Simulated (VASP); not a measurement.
# SF₄: training a force field on the fly

SF₄, molecule in box, 5 atoms in the cell. PBE, machine-learned force field trained on the fly; PAW potentials F, S (PBE set).

## Input

INCAR.step1:
```
SYSTEM = SF4
ALGO = Fast
ANDERSEN_PROB = 0.1
EDIFF = 1E-5
ENCUT = 400
IBRION = 0
ISIF = 2
ISMEAR = 0
ISYM = 0
LCHARG = .False.
LREAL = .False.
LWAVE = .False.
MDALGO = 1
ML_CTIFOR = 1E-6
ML_ICRITERIA = 0
ML_LMLFF = .True.
ML_MODE = train
ML_NMDINT = 1
ML_WTSIF = 1E-10
NELM = 100
NELMIN = 4
NSW = 160
POTIM = 0.7
PREC = Normal
RANDOM_SEED = 728966 0 0
SIGMA = 0.05
TEBEG = 300
```

INCAR.step2:
```
SYSTEM = SF4
ALGO = Fast
EDIFF = 1E-5
ENCUT = 400
IBRION = 0
ISIF = 2
ISMEAR = 0
ISYM = 0
LANGEVIN_GAMMA = 10 10
LCHARG = .False.
LREAL = .False.
LWAVE = .False.
MDALGO = 3
ML_CTIFOR = 0.02
ML_LMLFF = .True.
ML_MODE = train
ML_NMDINT = 2
ML_WTSIF = 1E-10
NELM = 100
NELMIN = 4
NSW = 2500
POTIM = 0.7
PREC = Normal
RANDOM_SEED = 786974 0 0
SIGMA = 0.05
TEBEG = 180
TEEND = 375
```

INCAR.step3:
```
SYSTEM = SF4
ALGO = Fast
EDIFF = 1E-5
ENCUT = 400
ISMEAR = 0
ISYM = 0
LCHARG = .False.
LREAL = .False.
LWAVE = .False.
ML_LMLFF = .True.
ML_MODE = refit
ML_WTSIF = 1E-10
NELM = 100
NELMIN = 4
PREC = Normal
SIGMA = 0.05
```

INCAR.step4:
```
SYSTEM = SF4
ENCUT = 400
IBRION = -1
ISMEAR = 0
ISYM = 0
LCHARG = .False.
LWAVE = .False.
ML_LMLFF = .True.
ML_MODE = run
NSW = 0
NWRITE = 2
PREC = Normal
SIGMA = 0.05
```

INCAR.step5:
```
SYSTEM = SF4
ALGO = Fast
EDIFF = 1E-5
ENCUT = 400
ISMEAR = 0
ISYM = 0
LCHARG = .False.
LREAL = .False.
LWAVE = .False.
NELM = 100
NELMIN = 4
PREC = Normal
SIGMA = 0.05
```

INCAR.step6:
```
SYSTEM = SF4
EDIFFG = -2E-4
ENCUT = 400
IBRION = 2
ISIF = 2
ISMEAR = 0
ISYM = 0
LCHARG = .False.
LWAVE = .False.
ML_LMLFF = .True.
ML_MODE = run
NSW = 300
NWRITE = 0
PREC = Normal
SIGMA = 0.05
```

INCAR.step9, as INCAR.step6 but for:
```
- EDIFFG = -2E-4
- IBRION = 2
- ISIF = 2
- NSW = 300
+ IBRION = 5
+ NFREE = 2
+ NSW = 1
+ POTIM = 0.01
```

KPOINTS:
```
k-points
0
Gamma
  1 1 1
```

POSCAR.step1:
```
SF4
1.0
    9.0000000000      0.0000000000      0.0000000000
    0.0000000000      8.0000000000      0.0000000000
    0.0000000000      0.0000000000      8.5000000000
F S
4 1
Direct
    0.4322777800      0.4300875100      0.6194705900
    0.6653777800      0.4008375000      0.5393058900
    0.3346222200      0.4489250100      0.3805294100
    0.5391444500      0.5991625000      0.4152470600
    0.5017444500      0.4139125000      0.4529058900
```

Commands (each step's output is kept before the next begins):
```
cat potpaw_PBE.64/F/POTCAR potpaw_PBE.64/S/POTCAR > POTCAR
cp INCAR.step1 INCAR
cp POSCAR.step1 POSCAR
mpirun -np 4 vasp_gam > vasp.out
cp ML_ABN ../ML_AB
cp CONTCAR POSCAR
cp ../ML_AB ML_AB
cp INCAR.step2 INCAR
mpirun -np 4 vasp_gam > vasp.out
cp ML_ABN ../ML_AB
cp CONTCAR POSCAR
cp ../ML_AB ML_AB
cp INCAR.step3 INCAR
mpirun -np 4 vasp_gam > vasp.out
cp ML_FFN ../ML_FF
cp ../ML_FF ML_FF
rm ML_AB
cp INCAR.step4 INCAR
mpirun -np 4 vasp_gam > vasp.out
cp INCAR.step5 INCAR
mpirun -np 4 vasp_gam > vasp.out
cp INCAR.step6 INCAR
mpirun -np 4 vasp_gam > vasp.out
cp CONTCAR ../POSCAR.min
cp CONTCAR POSCAR
cp INCAR.step5 INCAR
mpirun -np 4 vasp_gam > vasp.out
cp INCAR.step4 INCAR
mpirun -np 4 vasp_gam > vasp.out
cp INCAR.step9 INCAR
mpirun -np 4 vasp_gam > vasp.out
# HESSEMAT: energy, positions and Cartesian Hessian from this step
cp HESSEMAT ../HESSEMAT
```

## Result

- Force error of the fit (eV/Å): 0.008
- Energy error of the fit (eV/atom): 0.0000

The training runs are MD at 180 to 375 K, 1.9 ps in all.

Between the last frame of the training run and the structure relaxed on the force field, the force field gives 0.133 eV and DFT 0.130 eV.

ML_LOGFILE.step1:
```
# STATUS This line describes the overall status of each step.
# STATUS
# STATUS nstep ..... MD time step or input structure counter
# STATUS state ..... One-word description of step action
# STATUS             - "accurate"  (1) : Errors are low, force field is used
# STATUS             - "threshold" (2) : Errors exceeded threshold, structure is sampled from ab initio
# STATUS             - "learning"  (3) : Stored configurations are used for training force field
# STATUS             - "critical"  (4) : Errors are high, ab initio sampling and learning is enforced
# STATUS             - "predict"   (5) : Force field is used in prediction mode only, no error checking
# STATUS             - "predfast"  (6) : Prediction mode only, no error checking, no error estimates
# STATUS             - "interval"  (7) : Errors exceeded threshold, but too close to last sampling (ML_NMDINT)
# STATUS is ........ Integer representation of above one-word description (integer in parenthesis)
# STATUS doabin .... Perform ab initio calculation (T/F)
# STATUS iff ....... Force field available (T/F, False after startup hints to possible convergence problems)
[... 34 lines left out ...]
BEEF                  157   6.57245187E-06   4.49151021E-03   2.22812449E-03   1.00000000E-06   1.10348269E-01   6.01903281E-02
BEEF                  158   6.73389863E-06   4.65739309E-03   2.30000979E-03   1.00000000E-06   1.11318703E-01   6.05542729E-02
BEEF                  159   6.92291830E-06   4.75178190E-03   2.38423984E-03   1.00000000E-06   1.11812762E-01   6.08864474E-02
BEEF                  160   7.05605180E-06   4.87685998E-03   2.45469539E-03   1.00000000E-06   1.12952725E-01   6.13296212E-02
ERR                   157   9.79966078E-05   1.33926521E-02   9.12152461E+00
ERR                   158   9.83516967E-05   1.34568147E-02   9.11615463E+00
ERR                   159   9.85130180E-05   1.35519606E-02   9.13336682E+00
ERR                   160   9.86945744E-05   1.36565023E-02   9.12300940E+00
```

ML_LOGFILE.step2:
```
# STATUS This line describes the overall status of each step.
# STATUS
# STATUS nstep ..... MD time step or input structure counter
# STATUS state ..... One-word description of step action
# STATUS             - "accurate"  (1) : Errors are low, force field is used
# STATUS             - "threshold" (2) : Errors exceeded threshold, structure is sampled from ab initio
# STATUS             - "learning"  (3) : Stored configurations are used for training force field
# STATUS             - "critical"  (4) : Errors are high, ab initio sampling and learning is enforced
# STATUS             - "predict"   (5) : Force field is used in prediction mode only, no error checking
# STATUS             - "predfast"  (6) : Prediction mode only, no error checking, no error estimates
# STATUS             - "interval"  (7) : Errors exceeded threshold, but too close to last sampling (ML_NMDINT)
# STATUS is ........ Integer representation of above one-word description (integer in parenthesis)
# STATUS doabin .... Perform ab initio calculation (T/F)
# STATUS iff ....... Force field available (T/F, False after startup hints to possible convergence problems)
[... 32 lines left out ...]
SPRSC                2366       170       170 F         88        78 S         23        20
BEEF                 2497   3.75646989E-05   6.29638090E-03   3.22224974E-03   2.00000000E-02   8.97761037E-02   4.25919628E-02
BEEF                 2498   3.78736721E-05   6.25295037E-03   3.21057264E-03   2.00000000E-02   9.04772960E-02   4.28575934E-02
BEEF                 2499   3.82358960E-05   6.21634627E-03   3.20121829E-03   2.00000000E-02   9.11842558E-02   4.31283633E-02
BEEF                 2500   3.87076894E-05   6.16514902E-03   3.18154102E-03   2.00000000E-02   9.19035824E-02   4.33871319E-02
ERR                     0   9.85770199E-05   1.36511148E-02   9.12251936E+00
ERR                  1132   1.05199540E-04   1.35419318E-02   9.15807762E+00
ERR                  2366   1.13903789E-04   1.56445464E-02   9.17138596E+00
```

ML_LOGFILE.step3:
```
# STATUS This line describes the overall status of each step.
# STATUS
# STATUS nstep ..... MD time step or input structure counter
# STATUS state ..... One-word description of step action
# STATUS             - "accurate"  (1) : Errors are low, force field is used
# STATUS             - "threshold" (2) : Errors exceeded threshold, structure is sampled from ab initio
# STATUS             - "learning"  (3) : Stored configurations are used for training force field
# STATUS             - "critical"  (4) : Errors are high, ab initio sampling and learning is enforced
# STATUS             - "predict"   (5) : Force field is used in prediction mode only, no error checking
# STATUS             - "predfast"  (6) : Prediction mode only, no error checking, no error estimates
# STATUS             - "interval"  (7) : Errors exceeded threshold, but too close to last sampling (ML_NMDINT)
# STATUS is ........ Integer representation of above one-word description (integer in parenthesis)
# STATUS doabin .... Perform ab initio calculation (T/F)
# STATUS iff ....... Force field available (T/F, False after startup hints to possible convergence problems)
[... 19 lines left out ...]
# BEEF bee_max_stress ... Bayesian error estimate of stresses (max) (kB)
# BEEF bee_ave_stress ... Bayesian error estimate of stresses (average) (kB)
# BEEF              nstep       bee_energy    bee_max_force    bee_ave_force        threshold   bee_max_stress   bee_ave_stress
# BEEF                  2                3                4                5                6                7                8
# SPRSC This line shows the results of sparsification regarding the number
# SPRSC of reference structures and local reference configurations.
# SPRSC
STATUS                  0  learning  3      T      F         0         0
STATUS                  1  accurate  1      F      T         1         1
SPRSC                   0       170       170 F         78        78 S         20        20
ERR                     0   4.90557556E-05   8.27558495E-03   9.13375871E+00
```

VASP 6.6.1 took 133 s on 4 cores (Intel Xeon 6975P-C (Granite Rapids)), a shared host.
